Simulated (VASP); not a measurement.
All values below come from PBE GGA, VASP's PBE PAW potentials (set 64) (plane waves; VASP 6.6.1).

The input files of a VASP run:

File POSCAR:
```
Ho
1
    1.8039385620    -3.1245132989    -0.0000000000
    1.8039385620     3.1245132989    -0.0000000000
   -0.0000000000    -0.0000000000     5.5562598342
Ho
2
Direct
  0.3333330000   0.6666670000   0.2500000000
  0.6666670000   0.3333330000   0.7500000000
```

### INCAR
```
LWAVE=.FALSE.
NSW=40
LMAXMIX=6
ISMEAR=1   # Methfessel-Paxton
GGA=PE
SIGMA=0.1   # width (eV)
ISIF=3
SYSTEM=Ho
EDIFF=1E-7   # SCF stop (eV)
IBRION=2   # conjugate gradients
PSTRESS=150   # kbar
ENCUT=480
ALGO=Normal
PREC=Accurate
LCHARG=.FALSE.
LREAL=.FALSE.
EDIFFG=-0.01   # ionic stop
NELM=100
LASPH=.TRUE.
```

### KPOINTS
```
Automatic mesh
0
Gamma
12 12 6
0 0 0
```

POTCAR, in this order: Ho_3 (PBE.64 set). Program: vasp_std.

The resulting files:

OSZICAR:
```
...
DAV:  13    -0.902973659596E+01    0.47087E-07   -0.45463E-08  1628   0.543E-03
   1 F= -.31656910E+01 E0= -.31659996E+01  d E =-.316569E+01
       N       E                     dE             d eps       ncg     rms          rms(c)
DAV:   1    -0.201706303078E+02   -0.11141E+02   -0.24758E+02  2916   0.235E+02    0.248E+01
DAV:   2    -0.108945533542E+02    0.92761E+01   -0.18578E+01  2665   0.528E+01    0.117E+01
DAV:   3    -0.699149724552E+01    0.39031E+01   -0.91513E+00  2953   0.426E+01    0.546E+00
DAV:   4    -0.704078222175E+01   -0.49285E-01   -0.43430E-01  3006   0.736E+00    0.110E+00
DAV:   5    -0.699984475842E+01    0.40937E-01   -0.84731E-02  2999   0.465E+00    0.409E-01
DAV:   6    -0.699968876664E+01    0.15599E-03   -0.59384E-03  2939   0.791E-01    0.171E-01
DAV:   7    -0.699956508177E+01    0.12368E-03   -0.66948E-04  3139   0.447E-01    0.130E-02
DAV:   8    -0.699956652281E+01   -0.14410E-05   -0.35912E-05  3085   0.665E-02    0.611E-03
DAV:   9    -0.699956591534E+01    0.60746E-06   -0.97995E-07  3020   0.160E-02    0.131E-03
DAV:  10    -0.699956594893E+01   -0.33593E-07   -0.14055E-08  1468   0.221E-03
   2 F= -.32734486E+01 E0= -.32732196E+01  d E =-.107758E+00
       N       E                     dE             d eps       ncg     rms          rms(c)
DAV:   1    -0.110102152186E+02   -0.40106E+01   -0.48191E+01  2372   0.682E+01    0.118E+01
DAV:   2    -0.944506260522E+01    0.15652E+01   -0.60086E+00  3021   0.395E+01    0.512E+00
DAV:   3    -0.853573328462E+01    0.90933E+00   -0.15338E+00  2999   0.176E+01    0.129E+00
DAV:   4    -0.851749633400E+01    0.18237E-01   -0.14780E-01  3032   0.498E+00    0.102E+00
DAV:   5    -0.852003079579E+01   -0.25345E-02   -0.13284E-02  3179   0.175E+00    0.132E-01
DAV:   6    -0.851964336927E+01    0.38743E-03   -0.12520E-03  3159   0.486E-01    0.737E-02
DAV:   7    -0.851959987158E+01    0.43498E-04   -0.14790E-04  3053   0.124E-01    0.526E-03
DAV:   8    -0.851960073106E+01   -0.85948E-06   -0.74659E-06  3283   0.371E-02    0.606E-03
DAV:   9    -0.851960079741E+01   -0.66351E-07   -0.13770E-07  1883   0.635E-03
   3 F= -.38789116E+01 E0= -.38785249E+01  d E =-.713221E+00
       N       E                     dE             d eps       ncg     rms          rms(c)
DAV:   1    -0.849617479175E+01    0.23426E-01   -0.32945E-02  2851   0.194E+00    0.276E-01
DAV:   2    -0.849496927482E+01    0.12055E-02   -0.31971E-03  2732   0.683E-01    0.125E-01
DAV:   3    -0.849438850822E+01    0.58077E-03   -0.12238E-03  3009   0.479E-01    0.427E-02
DAV:   4    -0.849438872701E+01   -0.21879E-06   -0.67490E-05  2876   0.102E-01    0.322E-02
DAV:   5    -0.849439300459E+01   -0.42776E-05   -0.87011E-06  3091   0.451E-02    0.380E-03
DAV:   6    -0.849439270454E+01    0.30005E-06   -0.57353E-07  3031   0.102E-02    0.289E-03
DAV:   7    -0.849439226620E+01    0.43834E-06   -0.75246E-08  1229   0.377E-03    0.427E-04
DAV:   8    -0.849439223494E+01    0.31259E-07   -0.24865E-08  1138   0.341E-03
   4 F= -.38794301E+01 E0= -.38789742E+01  d E =-.713739E+00
       N       E                     dE             d eps       ncg     rms          rms(c)
DAV:   1    -0.847265619733E+01    0.21736E-01   -0.26508E-02  2867   0.174E+00    0.248E-01
DAV:   2    -0.847168290545E+01    0.97329E-03   -0.25559E-03  2721   0.610E-01    0.112E-01
DAV:   3    -0.847121570388E+01    0.46720E-03   -0.98693E-04  3014   0.431E-01    0.383E-02
DAV:   4    -0.847121619489E+01   -0.49101E-06   -0.53960E-05  2865   0.910E-02    0.289E-02
DAV:   5    -0.847121998450E+01   -0.37896E-05   -0.70134E-06  3086   0.406E-02    0.351E-03
DAV:   6    -0.847121972915E+01    0.25536E-06   -0.44362E-07  2819   0.911E-03    0.271E-03
DAV:   7    -0.847121933096E+01    0.39819E-06   -0.83380E-08  1284   0.395E-03    0.280E-04
DAV:   8    -0.847121930954E+01    0.21412E-07   -0.22521E-08  1093   0.311E-03
   5 F= -.38792346E+01 E0= -.38787278E+01  d E =-.713544E+00
       N       E                     dE             d eps       ncg     rms          rms(c)
DAV:   1    -0.847757809413E+01   -0.63588E-02   -0.35253E-01  2978   0.563E+00    0.419E-01
DAV:   2    -0.847295190131E+01    0.46262E-02   -0.81173E-03  3101   0.100E+00    0.322E-01
DAV:   3    -0.847086560418E+01    0.20863E-02   -0.27191E-03  3460   0.510E-01    0.153E-01
DAV:   4    -0.847088011618E+01   -0.14512E-04   -0.28704E-04  2990   0.146E-01    0.645E-02
DAV:   5    -0.847088191035E+01   -0.17942E-05   -0.11736E-05  3559   0.450E-02    0.274E-03
DAV:   6    -0.847088173602E+01    0.17432E-06   -0.24404E-07  2243   0.586E-03    0.220E-03
DAV:   7    -0.847088167167E+01    0.64347E-07   -0.37364E-08  1353   0.410E-03
   6 F= -.38830701E+01 E0= -.38825783E+01  d E =-.383551E-02
       N       E                     dE             d eps       ncg     rms          rms(c)
DAV:   1    -0.848184581521E+01   -0.10964E-01   -0.82214E-01  2938   0.859E+00    0.619E-01
DAV:   2    -0.847050474037E+01    0.11341E-01   -0.20868E-02  3091   0.163E+00    0.462E-01
DAV:   3    -0.846540969806E+01    0.50950E-02   -0.65855E-03  3473   0.787E-01    0.222E-01
DAV:   4    -0.846543527868E+01   -0.25581E-04   -0.68907E-04  2960   0.225E-01    0.958E-02
DAV:   5    -0.846543950557E+01   -0.42269E-05   -0.30146E-05  3609   0.741E-02    0.484E-03
DAV:   6    -0.846543926769E+01    0.23788E-06   -0.68673E-07  3141   0.870E-03    0.318E-03
DAV:   7    -0.846543918012E+01    0.87574E-07   -0.34484E-08  1523   0.286E-03
   7 F= -.38849313E+01 E0= -.38844849E+01  d E =-.569677E-02
       N       E                     dE             d eps       ncg     rms          rms(c)
DAV:   1    -0.846689346311E+01   -0.14542E-02   -0.15869E-02  2954   0.120E+00    0.846E-02
DAV:   2    -0.846667223297E+01    0.22123E-03   -0.38139E-04  3057   0.222E-01    0.612E-02
DAV:   3    -0.846657227981E+01    0.99953E-04   -0.12919E-04  3489   0.112E-01    0.298E-02
DAV:   4    -0.846657265161E+01   -0.37179E-06   -0.14309E-05  2971   0.322E-02    0.133E-02
DAV:   5    -0.846657262502E+01    0.26587E-07   -0.61050E-07  2711   0.107E-02
   8 F= -.38849842E+01 E0= -.38845581E+01  d E =-.574970E-02
       N       E                     dE             d eps       ncg     rms          rms(c)
DAV:   1    -0.849615907256E+01   -0.29586E-01   -0.38375E-02  2801   0.207E+00    0.302E-01
DAV:   2    -0.849476265730E+01    0.13964E-02   -0.37690E-03  2727   0.749E-01    0.135E-01
DAV:   3    -0.849408066506E+01    0.68199E-03   -0.14245E-03  2999   0.516E-01    0.480E-02
DAV:   4    -0.849407646155E+01    0.42035E-05   -0.79543E-05  2894   0.111E-01    0.367E-02
DAV:   5    -0.849407305535E+01    0.34062E-05   -0.10115E-05  3094   0.480E-02    0.416E-03
DAV:   6    -0.849407288792E+01    0.16743E-06   -0.72720E-07  3021   0.115E-02    0.321E-03
DAV:   7    -0.849407326854E+01   -0.38062E-06   -0.99894E-08  1193   0.428E-03    0.426E-04
DAV:   8    -0.849407330474E+01   -0.36204E-07   -0.31557E-08  1033   0.380E-03
   9 F= -.38849502E+01 E0= -.38844870E+01  d E =0.340107E-04
       N       E                     dE             d eps       ncg     rms          rms(c)
DAV:   1    -0.847998799435E+01    0.14085E-01   -0.11150E-02  2822   0.112E+00    0.162E-01
DAV:   2    -0.847958086823E+01    0.40713E-03   -0.10835E-03  2690   0.398E-01    0.727E-02
DAV:   3    -0.847938372518E+01    0.19714E-03   -0.41737E-04  2999   0.279E-01    0.261E-02
DAV:   4    -0.847938426811E+01   -0.54292E-06   -0.22589E-05  2937   0.586E-02    0.200E-02
DAV:   5    -0.847938665187E+01   -0.23838E-05   -0.28923E-06  3071   0.251E-02    0.231E-03
DAV:   6    -0.847938650765E+01    0.14422E-06   -0.11993E-07  1301   0.598E-03    0.191E-03
DAV:   7    -0.847938622896E+01    0.27870E-06   -0.12586E-07  1257   0.473E-03    0.361E-04
DAV:   8    -0.847938623020E+01   -0.12437E-08   -0.38562E-08  1033   0.564E-03
  10 F= -.38850827E+01 E0= -.38846399E+01  d E =-.984249E-04
```

### OUTCAR
```
------------------------ aborting loop because EDIFF is reached ----------------------------------------
  FORCE on cell =-STRESS in cart. coord.  units (eV):
  Direction    XX          YY          ZZ          XY          YZ          ZX
  --------------------------------------------------------------------------------------
  Total        4.5922621      4.5922624      4.5969723      0.0000000      0.0000000      0.0000000
  in kB      149.9333495    149.9333582    150.0871306      0.0000000      0.0000000      0.0000000
  external PRESSURE =      -0.0153872 kB  Pullay stress =     150.0000000 kB
  volume of cell :       49.07
      direct lattice vectors                 reciprocal lattice vectors
     1.646459741 -2.851752008  0.000000000     0.303681886 -0.175330814 -0.000000000
     1.646459741  2.851752008 -0.000000000     0.303681886  0.175330814 -0.000000000
     0.000000000  0.000000000  5.225720077     0.000000000  0.000000000  0.191361188
 POSITION                                       TOTAL-FORCE (eV/Angst)
 -----------------------------------------------------------------------------------
      1.64646      0.95059      1.30643        -0.000000      0.000000      0.000000
      1.64646     -0.95059      3.91929         0.000000     -0.000000      0.000000
 -----------------------------------------------------------------------------------
    total drift:                                0.000000      0.000071     -0.000011
  FREE ENERGIE OF THE ION-ELECTRON SYSTEM (eV)
  ---------------------------------------------------
  free  energy   TOTEN  =        -8.4793862302 eV

  energy  without entropy=       -8.4780579634  energy(sigma->0) =       -8.47894347
  enthalpy is  TOTEN    =        -3.8850826745 eV   P V=        4.5943035557

 reached required accuracy - stopping structural energy minimisation
```
(Selected blocks of OUTCAR.)

### CONTCAR
```
Ho
   1.00000000000000
     1.6464597411530211   -2.8517520075221796    0.0000000000000000
     1.6464597411530211    2.8517520075221796   -0.0000000000000000
     0.0000000000000000    0.0000000000000000    5.2257200768723990
  Ho
     2
Direct
     0.3333330000000032    0.6666669999999968    0.2500000000000000
     0.6666669999999968    0.3333330000000032    0.7500000000000000
```

The 4f electrons are frozen in the core of the lanthanide potential, so the 4f levels and their magnetism are missing. Energy and stress use the plane-wave basis of the starting cell.

The compound is Ho in the hcp structure. This run relaxes it under an external pressure of 15 GPa. Symmetry was kept, so distortions that lower it aren't found, nor are the other close-packed stackings that real Ho takes at such pressures.
